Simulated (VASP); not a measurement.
All values below come from PBEsol GGA, VASP's PBE PAW potentials (set 64) (plane waves; VASP).

VASP ran on this input.

POSCAR:
```
Al2Se3
1
    5.8343487770    -3.3521609503    -0.0036990282
    5.8343487770     3.3521609503    -0.0036990282
   -3.7691650463     0.0000000000     6.2801853966
Al Se
4 6
Direct
  0.5571339513   0.3810748483   0.9077508083
  0.3810748483   0.5571339513   0.4077508083
  0.8833774215   0.7372758469   0.9196250692
  0.7372758469   0.8833774215   0.4196250692
  0.9152401937   0.0847614150  -0.0091995999
  0.0847614150   0.9152401937   0.4908004001
  0.2321565881   0.3978105591   0.9593818634
  0.3978105591   0.2321565881   0.4593818634
  0.5546608148   0.7567083615   0.9724418589
  0.7567083615   0.5546608148   0.4724418589
```

INCAR:
```
SYSTEM = Al2Se3
PREC = Accurate
ENCUT = 400
EDIFF = 1E-7
NELM = 100
ALGO = Normal
LREAL = .FALSE.
LASPH = .TRUE.
ISMEAR = 0
SIGMA = 0.01
GGA = PS
LMAXMIX = 4
LWAVE = .FALSE.
LCHARG = .FALSE.
LCALCPOL = .TRUE.
DIPOL = 0.123 0.137 0.151
ISIF = 2
```

KPOINTS:
```
Automatic mesh
0
Gamma
5 5 4
0 0 0
```

POTCAR, in this order: Al Se (PBE.64 set). Program: vasp_std.

What VASP printed:

### OUTCAR
```
 ion  position               nearest neighbor table
   1  0.557  0.381  0.908-   5 2.26   7 2.32   9 2.35   8 2.82
   2  0.381  0.557  0.408-   6 2.26   8 2.32  10 2.35   7 2.82
   3  0.883  0.737  0.920-   5 2.26   7 2.32   9 2.34  10 2.82
   4  0.737  0.883  0.420-   6 2.26   8 2.32  10 2.34   9 2.82
   5  0.915  0.085  0.991-   1 2.26   3 2.26
   6  0.085  0.915  0.491-   2 2.26   4 2.26
   7  0.232  0.398  0.959-   1 2.32   3 2.32   2 2.82
   8  0.398  0.232  0.459-   2 2.32   4 2.32   1 2.82
   9  0.555  0.757  0.972-   3 2.34   1 2.35   4 2.82
  10  0.757  0.555  0.472-   4 2.34   2 2.35   3 2.82
  LATTYP: Found a base centered monoclinic cell.
 ALAT       =    11.6686998992
 B/A-ratio  =     0.5745560310
 C/A-ratio  =     0.6276992370
 COS(beta)  =    -0.5151450567
 Subroutine PRICEL returns:
 Original cell was already a primitive cell.
 Subroutine GETGRP returns: Found  2 space group operations
The static configuration has the point symmetry C_1 .
 The point group associated with its full space group is C_1h.
The dynamic configuration has the point symmetry C_1 .
 Subroutine INISYM returns: Found  2 space group operations
 Subroutine IBZKPT returns following result:
 Found     33 irreducible k-points:
...
```

OSZICAR:
```
       N       E                     dE             d eps       ncg     rms          rms(c)
DAV:   1     0.195869153916E+03    0.19587E+03   -0.15876E+04  1980   0.106E+03
DAV:   2    -0.284630384563E+02   -0.22433E+03   -0.21506E+03  2590   0.184E+02
DAV:   3    -0.472232229187E+02   -0.18760E+02   -0.18611E+02  2396   0.585E+01
DAV:   4    -0.476025643697E+02   -0.37934E+00   -0.37803E+00  2420   0.934E+00
DAV:   5    -0.476117163926E+02   -0.91520E-02   -0.91476E-02  2434   0.141E+00    0.948E+00
DAV:   6    -0.465163526268E+02    0.10954E+01   -0.17811E+00  2370   0.489E+00    0.587E+00
DAV:   7    -0.463307832179E+02    0.18557E+00   -0.92710E-01  2368   0.364E+00    0.189E+00
DAV:   8    -0.463226414158E+02    0.81418E-02   -0.81823E-02  2352   0.132E+00    0.414E-01
DAV:   9    -0.463234573375E+02   -0.81592E-03   -0.83387E-03  2310   0.426E-01    0.145E-01
DAV:  10    -0.463235726859E+02   -0.11535E-03   -0.46467E-04  2382   0.116E-01    0.516E-02
DAV:  11    -0.463236485715E+02   -0.75886E-04   -0.21478E-04  2414   0.646E-02    0.286E-02
DAV:  12    -0.463236502696E+02   -0.16982E-05   -0.20476E-05  2394   0.239E-02    0.107E-02
DAV:  13    -0.463236576569E+02   -0.73873E-05   -0.16891E-05  2444   0.179E-02    0.559E-03
DAV:  14    -0.463236576850E+02   -0.28098E-07   -0.57429E-07  2334   0.429E-03
   1 F= -.46323658E+02 E0= -.46323658E+02  d E =-.558528E-33
```

File OUTCAR:
```
------------------------ aborting loop because EDIFF is reached ----------------------------------------
  FORCE on cell =-STRESS in cart. coord.  units (eV):
  Direction    XX          YY          ZZ          XY          YZ          ZX
  --------------------------------------------------------------------------------------
  Total        6.9537833      8.5519618     -5.1097405      0.0000000      0.0000000     -0.4512912
  in kB       45.3708910     55.7984208    -33.3391870      0.0000000      0.0000000     -2.9445102
  external PRESSURE =      22.6100416 kB  Pullay stress =       0.0000000 kB
  volume of cell :      245.56
      direct lattice vectors                 reciprocal lattice vectors
     5.834348777 -3.352160950 -0.003699028     0.085731990 -0.149157516  0.051453579
     5.834348777  3.352160950 -0.003699028     0.085731990  0.149157516  0.051453579
    -3.769165046  0.000000000  6.280185397     0.000100992  0.000000000  0.159291580
 POSITION                                       TOTAL-FORCE (eV/Angst)
 -----------------------------------------------------------------------------------
      2.05237     -0.59018      5.69737         0.113914      0.316122     -1.226771
      3.93696      0.59018      2.55728         0.113914     -0.316122     -1.226771
      5.98924     -0.48976      5.76942        -0.333688     -0.019825     -0.946198
      7.87382      0.48976      2.62933        -0.333688      0.019825     -0.946198
      2.09987     -2.78390      6.21871         0.808583     -0.490473      0.241814
      3.98445      2.78390      3.07862         0.808583      0.490473      0.241814
      0.05938      0.55530      6.02277        -0.575832     -0.373703      1.104533
      1.94396     -0.55530      2.88267        -0.575832      0.373703      1.104533
      3.98569      0.67730      6.10226        -0.012978      0.365997      0.826621
      5.87027     -0.67730      2.96217        -0.012978     -0.365997      0.826621
 -----------------------------------------------------------------------------------
    total drift:                                0.000388      0.000000      0.000076
  FREE ENERGIE OF THE ION-ELECTRON SYSTEM (eV)
  ---------------------------------------------------
  free  energy   TOTEN  =       -46.3236576850 eV

  energy  without entropy=      -46.3236576850  energy(sigma->0) =      -46.32365769

            Ionic dipole moment: p[ion]=(     2.14856    -2.25265    17.49953 ) |e| Angst

 Total electronic dipole moment: p[elc]=(     8.35653     0.00000    -4.81827 ) |e| Angst
```
(Selected blocks of OUTCAR.)

OUTCAR:
```
 val. band max:        3.1155821921   @ k =   0.0000   0.0000   0.0000

 cond. band min:       5.1081504393   @ k =   0.0000   0.0000   0.0000


 Fermi energy:         3.1973043148

 k-point     1 :       0.0000    0.0000    0.0000
  band No.  band energies     occupation
      1     -10.6797      2.00000
      2      -9.6957      2.00000
      3      -9.4151      2.00000
      4      -9.4089      2.00000
      5      -9.1402      2.00000
      6      -9.1344      2.00000
      7      -3.1779      2.00000
      8      -3.1008      2.00000
      9      -2.2135      2.00000
     10      -1.3823      2.00000
     11      -1.2465      2.00000
     12      -0.9822      2.00000
     13      -0.7647      2.00000
     14      -0.6643      2.00000
     15      -0.5948      2.00000
     16       1.1372      2.00000
     17       1.2501      2.00000
     18       1.5270      2.00000
     19       1.6177      2.00000
     20       1.8176      2.00000
     21       1.9063      2.00000
     22       2.2435      2.00000
     23       2.2908      2.00000
     24       3.1156      2.00000
     25       5.1082      0.00000
     26       5.3783      0.00000
     27       5.8930      0.00000
     28       6.2546      0.00000
     29       7.3445      0.00000
     30       7.5423      0.00000

 k-point     2 :       0.2000   -0.0000    0.0000
  band No.  band energies     occupation
      1     -10.5805      2.00000
      2      -9.6640      2.00000
      3      -9.5386      2.00000
      4      -9.3954      2.00000
      5      -9.2467      2.00000
      6      -9.1300      2.00000
      7      -3.1457      2.00000
      8      -3.0016      2.00000
      9      -2.1606      2.00000
     10      -1.5792      2.00000
     11      -1.2914      2.00000
     12      -0.8857      2.00000
     13      -0.5940      2.00000
     14      -0.1686      2.00000
     15       0.0695      2.00000
     16       0.6271      2.00000
     17       1.0278      2.00000
     18       1.2145      2.00000
...
```

The structure comes from a computed database's Al2Se3 entry (Cc); how it stands against other phases isn't given here. It was relaxed first.
